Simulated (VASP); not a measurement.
A VASP 6.6.1 single-point calculation on LaBi

INCAR

```
IBRION = -1
NELM = 120
ISMEAR = -1
LCHARG = .FALSE.
NBANDS = 20
LREAL = .FALSE.
NSW = 0
LWAVE = .FALSE.
LASPH = .TRUE.
GGA = PS
EDIFF = 1E-7
ENCUT = 350
SIGMA = 0.02
ISIF = 2
PREC = Accurate
```

KPOINTS

```
KPOINTS created by Atomic Simulation Environment
0
Gamma
6 6 6
0 0 0
```

POSCAR

```
La Bi
 1.0000000000000000
    -0.0000000000000000    3.3299842441066998    3.3299842441066998
     3.3299842441066998   -0.0000000000000000    3.3299842441066998
     3.3299842441066998    3.3299842441066998   -0.0000000000000000
 La  Bi
   1   1
Cartesian
  0.0000000000000000  0.0000000000000000  0.0000000000000000
  3.3299842441066994  3.3299842441066994  3.3299842441066994
```

The recommended PBE PAW datasets give the neutral cell 26 valence electrons.

Command

```
mpirun -np 1 vasp_std
```

OSZICAR

```
N       E                     dE             d eps       ncg     rms          rms(c)
DAV:   1     0.244632231602E+03    0.24463E+03   -0.89664E+03   664   0.132E+03
DAV:   2     0.134419338067E+02   -0.23119E+03   -0.22412E+03   776   0.318E+02
DAV:   3    -0.100996304904E+02   -0.23542E+02   -0.23107E+02   760   0.138E+02
DAV:   4    -0.117594072114E+02   -0.16598E+01   -0.16523E+01  1204   0.331E+01
DAV:   5    -0.118281641168E+02   -0.68757E-01   -0.68665E-01   984   0.431E+00    0.262E+00
DAV:   6    -0.117657290739E+02    0.62435E-01   -0.12797E-01  1248   0.234E+00    0.148E+00
DAV:   7    -0.117436134958E+02    0.22116E-01   -0.67366E-02  1016   0.227E+00    0.389E-01
DAV:   8    -0.117450889278E+02   -0.14754E-02   -0.47840E-03  1176   0.477E-01    0.199E-01
DAV:   9    -0.117457657540E+02   -0.67683E-03   -0.24370E-03  1032   0.303E-01    0.411E-02
DAV:  10    -0.117458422813E+02   -0.76527E-04   -0.29059E-04  1240   0.737E-02    0.289E-02
DAV:  11    -0.117458735614E+02   -0.31280E-04   -0.95571E-05   976   0.435E-02    0.104E-02
DAV:  12    -0.117458802058E+02   -0.66444E-05   -0.53562E-05  1256   0.289E-02    0.404E-03
DAV:  13    -0.117458801715E+02    0.34252E-07   -0.13939E-06  1048   0.768E-03    0.768E-04
DAV:  14    -0.117458801972E+02   -0.25656E-07   -0.33791E-07  1112   0.275E-03
   1 F= -.11745880E+02 E0= -.11745828E+02  d E =-.103983E-03
```

From OUTCAR

```
k-points           NKPTS =     16   k-points in BZ     NKDIM =     16   number of bands    NBANDS=     20

   NELECT =      26.0000    total number of electrons

   dimension x,y,z NGX =    30 NGY =   30 NGZ =   30
   dimension x,y,z NGXF=    60 NGYF=   60 NGZF=   60

  energy-cutoff  :      350.00
  volume of cell :       73.85
      direct lattice vectors                 reciprocal lattice vectors
     0.000000000  3.329984244  3.329984244    -0.150150861  0.150150861  0.150150861
     3.329984244  0.000000000  3.329984244     0.150150861 -0.150150861  0.150150861
     3.329984244  3.329984244  0.000000000     0.150150861  0.150150861 -0.150150861

 k-points in reciprocal lattice and weights: KPOINTS created by Atomic Simulation Env
   0.00000000  0.00000000  0.00000000       0.005
   0.16666667  0.00000000  0.00000000       0.037
   0.33333333  0.00000000  0.00000000       0.037
   0.50000000  0.00000000  0.00000000       0.019
   0.16666667  0.16666667  0.00000000       0.028
   0.33333333  0.16666667  0.00000000       0.111
   0.50000000  0.16666667  0.00000000       0.111
  -0.33333333  0.16666667  0.00000000       0.111
   ...

 E-fermi :   6.3349

 k-point     1 :       0.0000    0.0000    0.0000
  band No.  band energies     occupation
      1     -26.4243      2.00000
      2     -15.1717      2.00000
      3     -15.1717      2.00000
      4     -15.1248      2.00000
      5     -15.1248      2.00000
      6     -15.1248      2.00000
      7     -10.0368      2.00000
      8     -10.0368      2.00000
      9     -10.0368      2.00000
     10      -3.9874      2.00000
     11       6.6434      0.00000
     12       6.6434      0.00000
     13       6.6434      0.00000
     14       7.5964      0.00000
     15       7.5964      0.00000
     16       7.5964      0.00000
     17       8.1334      0.00000
     18       8.4217      0.00000
     19       8.4668      0.00000
     20       8.4717      0.00000

 k-point     2 :       0.1667    0.0000    0.0000
  band No.  band energies     occupation
      1     -26.4210      2.00000
      2     -15.1760      2.00000
      3     -15.1760      2.00000
      4     -15.1249      2.00000
      5     -15.1238      2.00000
      6     -15.1238      2.00000
      7     -10.1128      2.00000
      8     -10.0295      2.00000
      9     -10.0295      2.00000
     10      -3.7695      2.00000
     11       5.2874      2.00000
     12       5.9276      2.00000
     13       5.9276      2.00000
     14       7.6124      0.00000
     15       7.8444      0.00000
     16       7.8444      0.00000
     17       8.3153      0.00000
     18       8.3819      0.00000
     19       8.3831      0.00000
     20       8.4748      0.00000

 k-point     3 :       0.3333    0.0000    0.0000
  band No.  band energies     occupation
      1     -26.4145      2.00000
      2     -15.1842      2.00000
      3     -15.1842      2.00000
      4     -15.1247      2.00000
      5     -15.1211      2.00000
      6     -15.1211      2.00000
      7     -10.2553      2.00000
      8     -10.0148      2.00000
      9     -10.0148      2.00000
     10      -3.3063      2.00000
     11       3.7827      2.00000
     12       5.1157      2.00000
     13       5.1157      2.00000
     14       7.8164      0.00000
     15       8.1739      0.00000
     16       8.1739      0.00000
     17       8.4050      0.00000
     18       8.4050      0.00000
     19       8.4245      0.00000
     20       8.4795      0.00000

 ...

  Total       -1.1347096     -1.1347096     -1.1347096      0.0000000      0.0000000      0.0000000
  in kB      -24.6172078    -24.6172078    -24.6172078      0.0000000      0.0000000      0.0000000
  external PRESSURE =     -24.6172078 kB  Pullay stress =       0.0000000 kB

 POSITION                                       TOTAL-FORCE (eV/Angst)
 -----------------------------------------------------------------------------------
      0.00000      0.00000      0.00000        -0.000000      0.000000      0.000000
      3.32998      3.32998      3.32998         0.000000     -0.000000     -0.000000
 -----------------------------------------------------------------------------------
    total drift:                                0.000000      0.000000      0.000000

  FREE ENERGIE OF THE ION-ELECTRON SYSTEM (eV)
  ---------------------------------------------------
  free  energy   TOTEN  =       -11.7458801972 eV

  energy  without entropy=      -11.7457762137  energy(sigma->0) =      -11.74582821
```

It converged. Results: gap between bands v and c on the k mesh -0.45 eV (bands overlap: a metal); least direct gap on the k mesh 0.10 eV; pressure -2.5 GPa. Band v is the last that the valence electrons fill when counted band by band, and c is the next.

On sound settings PBEsol gives a gap of -0.46 eV on its mesh and a pressure of -2.3 GPa for the intended cell.

The run took about 10 s on one core of a shared host (Intel Xeon 6975P-C) and held 0.18 GiB at most.
